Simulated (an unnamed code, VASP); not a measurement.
## Cross-check of SiC (wurtzite SiC, size series) between VASP and the unnamed code

One calculation is typed for both programs; each brings its own data sets. How far apart do they land? The cell is taken from a series of runs on this material, whose earlier steps may have relaxed, scaled, displaced or heated it; both programs get it as it stands.

Method: plane waves, with VASP 6.6.1 beside it; PBE, in the unnamed code.

### 1. Set-up

The cell holds 144 atoms: 72 Si and 72 C. Cell: a = 9.228 Å, b = 9.228 Å, c = 20.192 Å, α = 90.0°, β = 90.0°, γ = 120.0°. It derives from SiC (wurtzite), repeated 3×3×4. As first built, before any earlier steps moved the atoms or strained the cell (in the runner's words): wurtzite SiC (a = 3.076 A, c = 5.048 A), 3 x 3 x 4 conventional cells; ideal positions.

### 2. VASP: single point, PBE

With cell and atoms fixed, the geometry can't cause a difference; cores, projectors, grids and the points listed under the comparison can.

Lines of VASP's logs that name or quote its potential files are left out.

The input, INCAR:

```
SYSTEM = SiC
PREC = Accurate
ENCUT = 600
EDIFF = 1E-06
NELM = 120
ISMEAR = 0
SIGMA = 0.025
LREAL = Auto
ALGO = Normal
GGA = PE
NBANDS = 388
LORBIT = 11
LWAVE = .FALSE.
LCHARG = .FALSE.
ISIF = 2
LASPH = .TRUE.
GGA_COMPAT = .FALSE.
EFERMI = MIDGAP
```

The input, POSCAR:

```
SiC
1.0
    9.2280000000      0.0000000000      0.0000000000
   -4.6140000000      7.9916800000      0.0000000000
    0.0000000000      0.0000000000     20.1920000000
Si C
72 72
Direct
    0.0000000000      0.0000000000      0.0000000000
    0.1111100000      0.2222200000      0.1250000000
    0.0000000000      0.0000000000      0.2500000000
    0.1111100000      0.2222200000      0.3750000000
    0.0000000000      0.0000000000      0.5000000000
    0.1111100000      0.2222200000      0.6250000000
    0.0000000000      0.0000000000      0.7500000000
    0.1111100000      0.2222200000      0.8750000000
    0.0000000000      0.3333300000      0.0000000000
    0.1111100000      0.5555600000      0.1250000000
    0.0000000000      0.3333300000      0.2500000000
    0.1111100000      0.5555600000      0.3750000000
    0.0000000000      0.3333300000      0.5000000000
    0.1111100000      0.5555600000      0.6250000000
    0.0000000000      0.3333300000      0.7500000000
    0.1111100000      0.5555600000      0.8750000000
    0.0000000000      0.6666700000      0.0000000000
    0.1111100000      0.8888900000      0.1250000000
    0.0000000000      0.6666700000      0.2500000000
    0.1111100000      0.8888900000      0.3750000000
    0.0000000000      0.6666700000      0.5000000000
    0.1111100000      0.8888900000      0.6250000000
    0.0000000000      0.6666700000      0.7500000000
    0.1111100000      0.8888900000      0.8750000000
    0.3333300000      0.0000000000      0.0000000000
    0.4444400000      0.2222200000      0.1250000000
    0.3333300000      0.0000000000      0.2500000000
    0.4444400000      0.2222200000      0.3750000000
    0.3333300000      0.0000000000      0.5000000000
    0.4444400000      0.2222200000      0.6250000000
[... 108 atom lines left out ...]
    0.7777800000      0.8888900000      0.2812500000
    0.6666700000      0.6666700000      0.4062500000
    0.7777800000      0.8888900000      0.5312500000
    0.6666700000      0.6666700000      0.6562500000
    0.7777800000      0.8888900000      0.7812500000
    0.6666700000      0.6666700000      0.9062500000
```

The input, KPOINTS:

```
Automatic mesh
0
Gamma
1 1 1
0 0 0
```

PAW data sets: Si and C (PBE family, release 64).

Command:

```bash
export OMP_NUM_THREADS=3
mpirun -np 1 vasp_gam
```

Log:

```text
[banner, memory and clock lines left out]
running    1 mpi-ranks, on    1 nodes
[...]
Offloading initialized ...    1 GPUs detected
[...]
LDA part: xc-table for (Slater+PW92), standard interpolation
 POSCAR, INCAR and KPOINTS ok, starting setup
[...]
entering main loop
       N       E                     dE             d eps       ncg     rms          rms(c)
DAV:   1     0.366942262871E+04    0.36694E+04   -0.33038E+05   776   0.161E+03
DAV:   2    -0.792561313264E+03   -0.44620E+04   -0.41782E+04   988   0.298E+02
DAV:   3    -0.119696211289E+04   -0.40440E+03   -0.39969E+03   944   0.845E+01
DAV:   4    -0.120752736415E+04   -0.10565E+02   -0.10518E+02   920   0.148E+01
[...]
DAV:  13    -0.106486765086E+04   -0.22276E-04   -0.17670E-05   904   0.647E-03    0.129E-02
DAV:  14    -0.106486765228E+04   -0.14186E-05   -0.50926E-07   624   0.124E-03    0.423E-03
DAV:  15    -0.106486765272E+04   -0.43899E-06   -0.47861E-07   536   0.114E-03
   1 F= -.10648677E+04 E0= -.10648677E+04  d E =0.000000E+00
```

OUTCAR, selected parts (step 2):

```text
  FREE ENERGIE OF THE ION-ELECTRON SYSTEM (eV)
  ---------------------------------------------------
  free  energy   TOTEN  =     -1064.8676527173 eV

  energy  without entropy=    -1064.8676527173  energy(sigma->0) =    -1064.86765272
```

The run ends at a pressure of 4.01 GPa, with forces up to 0.20 eV/Å.

### 3. The unnamed code: single point, PBE

The unnamed code runs on its default PAW (the set named soft_2) files.

The same cell, functional, mesh and smearing now go to the unnamed code, which takes its cutoff from its data sets.

The input, input.yaml:

```yaml
crystal:
  lattice:
    - [9.228, 0.0, 0.0]
    - [-4.614, 7.99168, 0.0]
    - [0.0, 0.0, 20.192]
  atoms:
    - { symbol: Si, position: [0.0, 0.0, 0.0] }
    - { symbol: C, position: [0.11111, 0.22222, 0.03125] }
    - { symbol: Si, position: [0.11111, 0.22222, 0.125] }
    - { symbol: C, position: [0.0, 0.0, 0.15625] }
    - { symbol: Si, position: [0.0, 0.0, 0.25] }
    - { symbol: C, position: [0.11111, 0.22222, 0.28125] }
    - { symbol: Si, position: [0.11111, 0.22222, 0.375] }
    - { symbol: C, position: [0.0, 0.0, 0.40625] }
    - { symbol: Si, position: [0.0, 0.0, 0.5] }
    - { symbol: C, position: [0.11111, 0.22222, 0.53125] }
    - { symbol: Si, position: [0.11111, 0.22222, 0.625] }
    - { symbol: C, position: [0.0, 0.0, 0.65625] }
    - { symbol: Si, position: [0.0, 0.0, 0.75] }
    - { symbol: C, position: [0.11111, 0.22222, 0.78125] }
    - { symbol: Si, position: [0.11111, 0.22222, 0.875] }
    - { symbol: C, position: [0.0, 0.0, 0.90625] }
    - { symbol: Si, position: [0.0, 0.33333, 0.0] }
    - { symbol: C, position: [0.11111, 0.55556, 0.03125] }
    - { symbol: Si, position: [0.11111, 0.55556, 0.125] }
    - { symbol: C, position: [0.0, 0.33333, 0.15625] }
    - { symbol: Si, position: [0.0, 0.33333, 0.25] }
    - { symbol: C, position: [0.11111, 0.55556, 0.28125] }
    - { symbol: Si, position: [0.11111, 0.55556, 0.375] }
    - { symbol: C, position: [0.0, 0.33333, 0.40625] }
    - { symbol: Si, position: [0.0, 0.33333, 0.5] }
    - { symbol: C, position: [0.11111, 0.55556, 0.53125] }
    - { symbol: Si, position: [0.11111, 0.55556, 0.625] }
    - { symbol: C, position: [0.0, 0.33333, 0.65625] }
    - { symbol: Si, position: [0.0, 0.33333, 0.75] }
    - { symbol: C, position: [0.11111, 0.55556, 0.78125] }
[... 108 atom lines left out ...]
    - { symbol: Si, position: [0.77778, 0.88889, 0.625] }
    - { symbol: C, position: [0.66667, 0.66667, 0.65625] }
    - { symbol: Si, position: [0.66667, 0.66667, 0.75] }
    - { symbol: C, position: [0.77778, 0.88889, 0.78125] }
    - { symbol: Si, position: [0.77778, 0.88889, 0.875] }
    - { symbol: C, position: [0.66667, 0.66667, 0.90625] }
kpoints:
  mp_grid: { grid: [1, 1, 1] }
hamiltonian:
  xc: pbe
scf:
  occupations: { method: gaussian, width: 0.025 }
output:
  forces: true
  stress: true
  populations: intrinsic
  dos:
    method: { smearing: { sigma: 0.08 } }
    de: 0.1
    projected: { site_lists: { C: [C], Si: [Si] } }
  eigenvalues: true
```

Command:

```bash
dft run input.yaml --threads 4 --pin off --max-ram 8192MiB --backend cpu --events-out ev --progress --plain --runs-dir out
```

Log:

```text
Warning: the atoms were moved onto the symmetric positions of the space group found under crystal.symmetry.tolerance 1.0e-5 (fractional; no operation is sought that the atoms, as they stand in a round, miss by more than twice it, and no atom is moved by as much as it), and the run uses the moved positions. Before a round's move an operation carried an atom to 1.08e-4 Å from where it should land, the largest such dist [...]
[...]
atom 124  C      0.00000000    -0.00000000    -0.19773160
  atom 125  Si    -0.00000000     0.00000000     0.19773473
  atom 126  C     -0.00000000    -0.00000000    -0.19773160
  atom 127  Si     0.00000000     0.00000000     0.19773473
  atom 128  C      0.00000000    -0.00000000    -0.19773160
  atom 129  Si    -0.00000000     0.00000000     0.19773473
  atom 130  C     -0.00000000    -0.00000000    -0.19773160
  atom 131  Si     0.00000000     0.00000000     0.19773473
  atom 132  C      0.00000000    -0.00000000    -0.19773160
  atom 133  Si     0.00000000     0.00000000     0.19773473
  atom 134  C     -0.00000000    -0.00000000    -0.19773160
  atom 135  Si     0.00000000     0.00000000     0.19773473
  atom 136  C      0.00000000    -0.00000000    -0.19773160
  atom 137  Si     0.00000000     0.00000000     0.19773473
  atom 138  C     -0.00000000    -0.00000000    -0.19773160
  atom 139  Si     0.00000000     0.00000000     0.19773473
  atom 140  C      0.00000000    -0.00000000    -0.19773160
  atom 141  Si     0.00000000     0.00000000     0.19773473
  atom 142  C     -0.00000000    -0.00000000    -0.19773160
  atom 143  Si    -0.00000000     0.00000000     0.19773473
  atom 144  C      0.00000000    -0.00000000    -0.19773160
  max |Σ_I F_I| component: 2.25e-4 eV/Å
--- Stress (GPa, compression-positive) ---
        5.760683       0.000000       0.000000
       -0.000000       5.760683       0.000000
       -0.000000       0.000000       1.123967
  P = ⅓ Tr σ = 4.2151 GPa (42.151 kbar)
--- Band table (eV) ---
  k-point 0: bands = ["-5.8862", "-5.5809", "-5.5809", "-4.6876", "-4.6876", "-4.0329", "-4.0329", "-4.0329", "-4.0329", "-4.0329", "-4.0329", "-3.7451", "-3.7451", "-3.7451", "-3.7451", "-3.7451", "-3.7451", "-3.7451", "-3.7451", "-3.7451", "-3.7451", "-3.7451", "-3.7451", "-3.3264", "-3.3264", "-2.9152", "-2.9152", "-2.9152", "-2.9152", "-2.9152", "-2.9152", "-2.9152", "-2.9152", "-2.9152", "-2.9152", "-2.9152", "- [...]
--- intrinsic populations: 144 sites ---
  site symbol       q [e]
     0     Si      2.9232
     1      C      5.0768
     2     Si      2.9232
     3      C      5.0768
     4     Si      2.9232
     5      C      5.0768
     6     Si      2.9232
     7      C      5.0768
     8     Si      2.9232
     9      C      5.0768
    10     Si      2.9232
    11      C      5.0768
    12     Si      2.9232
    13      C      5.0768
    14     Si      2.9232
    15      C      5.0768
    16     Si      2.9232
    17      C      5.0768
    18     Si      2.9232
    19      C      5.0768
    20     Si      2.9232
    21      C      5.0768
    22     Si      2.9232
    23      C      5.0768
[...]
136     Si      2.9232
   137      C      5.0768
   138     Si      2.9232
   139      C      5.0768
   140     Si      2.9232
   141      C      5.0768
   142     Si      2.9232
   143      C      5.0768
  spilling = -0.000000 (of n_electrons = 576.000000)
```

Elapsed: 21 s, on 4 threads of Arm Neoverse V2, shared host; peak memory 2 GiB.

### 4. Side by side

Known differences besides the potentials themselves: the unnamed code takes its cutoff from its data sets, VASP runs at 600 eV. Total energies have different zeros and are not compared.

Both answers:

```
              quantity  unnamed  VASP  difference
        pressure (GPa)    4.22   4.01       +0.21
gap on the k mesh (eV)   2.176  2.173      +0.003
```

Forces on 10 of the 144 atoms, those with the largest forces and the largest differences (eV/Å; atoms numbered as in POSCAR):

```
atom       unnamed x, y, z           VASP x, y, z
Si59   0.000, 0.000, 0.198   -0.002, 0.001, 0.199
Si61   0.000, 0.000, 0.198   -0.002, 0.001, 0.199
Si63   0.000, 0.000, 0.198   -0.002, 0.001, 0.199
C105  0.000, 0.000, -0.198   0.001, 0.000, -0.199
C107  0.000, 0.000, -0.198   0.001, 0.000, -0.199
C109  0.000, 0.000, -0.198   0.001, 0.000, -0.199
C111  0.000, 0.000, -0.198   0.001, 0.000, -0.199
C132  0.000, 0.000, -0.198  -0.001, 0.000, -0.199
C134  0.000, 0.000, -0.198  -0.001, 0.000, -0.199
C136  0.000, 0.000, -0.198  -0.001, 0.000, -0.199
```

The forces differ by 0.9 meV/Å r.m.s., which is 0.8 % of the r.m.s. force of 0.115 eV/Å (both taken over all components). A gap on the mesh is an upper bound, since the band edges may lie between its points.

### 5. Summary of results

```json
{
 "r.m.s. force difference (single point, PBE)": "0.9 meV/Å"
}
```

**Reading.** The r.m.s. force difference is 0.9 meV/Å (single point, PBE), within the 12 meV/Å picked in this series as the mark of a large difference. Such differences can come from data sets, numerical settings and the points named under the comparisons, not from the functional's error against experiment.

[Lines on the potential files, build, host, timing and source positions are cut from VASP's logs without a mark.]

[Logs are printed without paths, hosts, clocks, repeated set-up lines and the standing remarks that a program may print on its own settings, such as how far it seeks lower states.]

[Hosts, paths, dates, database ids (printed as entryN), source tags and the programs' standing remarks are cut or masked in the printed files.]

[VASP runs that did not converge can be left out without a line of their own.]
